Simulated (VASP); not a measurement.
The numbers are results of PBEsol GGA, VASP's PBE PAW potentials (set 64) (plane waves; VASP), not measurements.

The input files of a VASP run:

File POSCAR:
```
Ba
1.0
  7.0916890000   0.0000000000   0.0000000000
 -3.5458440000   6.1415830000   0.0000000000
  0.0000000000   0.0000000000   4.3132800000
Ba
3
Cart
  0.0356357362  -0.0125902452  -0.0085489210
 -0.0095734470   4.0922227351   2.1615355728
  3.5197791649   2.0619566517   2.1602933482
```

File KPOINTS:
```
kpoints
0
Gamma
3 3 4
```

**INCAR**
```
SYSTEM = Ba
PREC = Accurate
ENCUT = 300
EDIFF = 1E-6
NELM = 100
ALGO = Normal
LREAL = .FALSE.
LASPH = .TRUE.
ISMEAR = -1
SIGMA = 0.1
GGA = PS
LMAXMIX = 4
LWAVE = .FALSE.
LCHARG = .FALSE.
ISIF = 2
```

POTCAR, in this order: Ba_sv (PBE.64 set). Program: vasp_std.

Output

OUTCAR:
```
 ion  position               nearest neighbor table
   1  0.004  0.998  0.998-   2 4.58   3 4.59   2 4.59   3 4.60   3 4.60   3 4.61   2 4.63   2 4.64
                             2 4.65   2 4.66   3 4.68   3 4.69
   2  0.332  0.666  0.501-   3 4.07   3 4.10   3 4.11   1 4.58   1 4.59   1 4.63   1 4.64   1 4.65
                             1 4.66
   3  0.664  0.336  0.501-   2 4.07   2 4.10   2 4.11   1 4.59   1 4.60   1 4.60   1 4.61   1 4.68
                             1 4.69
  LATTYP: Found a hexagonal cell.
 ALAT       =     7.0916890000
 C/A-ratio  =     0.6082161809
 Subroutine PRICEL returns:
 Original cell was already a primitive cell.
 Subroutine GETGRP returns: Found  1 space group operations
The static configuration has the point symmetry C_1 .
The dynamic configuration has the point symmetry C_1 .
 Subroutine INISYM returns: Found  1 space group operations
 Subroutine IBZKPT returns following result:
 Found     19 irreducible k-points:

 Following reciprocal coordinates:
            Coordinates               Weight
  0.000000  0.000000  0.000000      1.000000
  0.333333  0.000000  0.000000      2.000000
  0.000000  0.333333  0.000000      2.000000
 -0.333333  0.333333  0.000000      2.000000
  0.333333  0.333333  0.000000      2.000000
  0.000000  0.000000  0.250000      2.000000
  0.333333  0.000000  0.250000      2.000000
  0.000000  0.333333  0.250000      2.000000
 -0.333333  0.333333  0.250000      2.000000
 -0.333333  0.000000  0.250000      2.000000
  0.000000 -0.333333  0.250000      2.000000
  0.333333 -0.333333  0.250000      2.000000
  0.333333  0.333333  0.250000      2.000000
 -0.333333 -0.333333  0.250000      2.000000
  0.000000  0.000000  0.500000      1.000000
  0.333333  0.000000  0.500000      2.000000
  0.000000  0.333333  0.500000      2.000000
 -0.333333  0.333333  0.500000      2.000000
  0.333333  0.333333  0.500000      2.000000
...
```

File OSZICAR:
```
       N       E                     dE             d eps       ncg     rms          rms(c)
DAV:   1     0.193803944664E+03    0.19380E+03   -0.92646E+03   722   0.845E+02
DAV:   2     0.702658318011E+01   -0.18678E+03   -0.18445E+03  1013   0.207E+02
DAV:   3    -0.568267852165E+01   -0.12709E+02   -0.12477E+02   956   0.587E+01
DAV:   4    -0.635917539151E+01   -0.67650E+00   -0.67152E+00  1129   0.112E+01
DAV:   5    -0.637015674754E+01   -0.10981E-01   -0.10932E-01  1014   0.134E+00    0.281E+00
DAV:   6    -0.636455325371E+01    0.56035E-02   -0.17362E-02  1124   0.951E-01    0.165E+00
DAV:   7    -0.636214734151E+01    0.24059E-02   -0.15398E-02   865   0.113E+00    0.923E-02
DAV:   8    -0.636228363729E+01   -0.13630E-03   -0.12753E-03  1172   0.164E-01    0.461E-02
DAV:   9    -0.636232850769E+01   -0.44870E-04   -0.38833E-05   937   0.351E-02    0.201E-02
DAV:  10    -0.636234483338E+01   -0.16326E-04   -0.14005E-05   932   0.231E-02    0.194E-03
DAV:  11    -0.636234480163E+01    0.31745E-07   -0.18980E-06   641   0.394E-03
   1 F= -.63623448E+01 E0= -.62817165E+01  d E =-.161257E+00
```

### OUTCAR
```
------------------------ aborting loop because EDIFF is reached ----------------------------------------
  FORCE on cell =-STRESS in cart. coord.  units (eV):
  Direction    XX          YY          ZZ          XY          YZ          ZX
  --------------------------------------------------------------------------------------
  Total       -0.2214671     -0.2584436     -0.7563459     -0.0181655      0.0004196     -0.0010984
  in kB       -1.8887831     -2.2041376     -6.4505002     -0.1549247      0.0035785     -0.0093675
  external PRESSURE =      -3.5144736 kB  Pullay stress =       0.0000000 kB
  volume of cell :      187.86
      direct lattice vectors                 reciprocal lattice vectors
     7.091689000  0.000000000  0.000000000     0.141010132  0.081412224  0.000000000
    -3.545844000  6.141583000  0.000000000     0.000000000  0.162824470  0.000000000
     0.000000000  0.000000000  4.313280000     0.000000000  0.000000000  0.231842125
 POSITION                                       TOTAL-FORCE (eV/Angst)
 -----------------------------------------------------------------------------------
     -3.51021      6.12899      4.30473        -0.059299      0.020867      0.008506
     -0.00957      4.09222      2.16154         0.010428      0.008900     -0.003900
      3.51978      2.06196      2.16029         0.048871     -0.029767     -0.004606
 -----------------------------------------------------------------------------------
    total drift:                               -0.000778      0.000355     -0.000063
  FREE ENERGIE OF THE ION-ELECTRON SYSTEM (eV)
  ---------------------------------------------------
  free  energy   TOTEN  =        -6.3623448016 eV

  energy  without entropy=       -6.2010881280  energy(sigma->0) =       -6.28171646
```
(Selected blocks of OUTCAR.)

At this cut-off the stress carries a Pulay error, which pulls relaxed volumes low.

The structure was generated: Ba was put into an ordered model structure, which need not be its known phase. The cell was not relaxed at this level, atoms are displaced from their ideal sites. The k-mesh is coarse (spacing up to 0.36 per Å, 2π included), so the numbers may not be converged in it. The run is one of a series of settings (GGA = PS against the base run), some of them coarse on purpose.
